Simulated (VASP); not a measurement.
VASP runs on W2C (space group P-3m1) share one base input (PBE GGA, plane waves, VASP's PBE PAW potentials (set 64)) and change the settings named in each case.

**KPOINTS**
```
Automatic mesh
0
Gamma
12 12 7
0 0 0
```

### INCAR
```
SYSTEM = W2C
PREC = Accurate
ENCUT = 400
EDIFF = 1E-6
NELM = 100
ALGO = Normal
LREAL = .FALSE.
LASPH = .TRUE.
ISMEAR = -1
SIGMA = 0.1
GGA = PE
LMAXMIX = 6
LWAVE = .FALSE.
LCHARG = .FALSE.
ISIF = 2
```

**POSCAR**
```
W2C
1
    3.0982940000     0.0000000000     0.0000000000
   -1.5491470000     2.6832010000     0.0000000000
    0.0000000000     0.0000000000     4.7214720000
W C
2 1
Direct
  0.3333330000   0.6666670000   0.7463300000
  0.6666670000   0.3333330000   0.2536700000
  0.0000000000   0.0000000000   0.0000000000
```

POTCAR, in this order: W_sv C (PBE.64 set). Program: vasp_std.

| change | E(σ→0) (eV/atom) | pressure (GPa) | −TS (eV) |
|---|---|---|---|
| base run | -11.6503 | -10.24 | -0.0505 |
| GGA removed, POTCAR W_sv C (LDA.64 set) | -12.7351 | -22.07 | -0.0506 |
| GGA_COMPAT = .FALSE., LNONCOLLINEAR = .TRUE., LSORBIT = .TRUE., MAGMOM = 0.0 0.0 0.0 0.0 0.0 0.0 0.0 0.0 0.0, program vasp_ncl | -12.1710 | -9.55 | -0.0511 |
| KPOINTS 1×1×1 Γ-centred mesh | -9.8688 | 34.07 | -0.5503 |
 Energies of different potentials or functionals have different zeros.  Unless said otherwise, spin-orbit coupling is left out, though it shifts the bands of the heavy elements here. At 400 eV the pressure can carry a Pulay error.

Left out are runs that ran out of time, are held back, or changed the cell or the kind of run, fixed moments of cells without a moment, rows past the twelfth, gaps on odd meshes, pressures of charged cells and columns that move by less than the noise.

The structure comes from a computed database's W2C entry; how it stands against other phases isn't given here. The cell was not relaxed at this level, its lattice was scaled by up to 2.5 %.
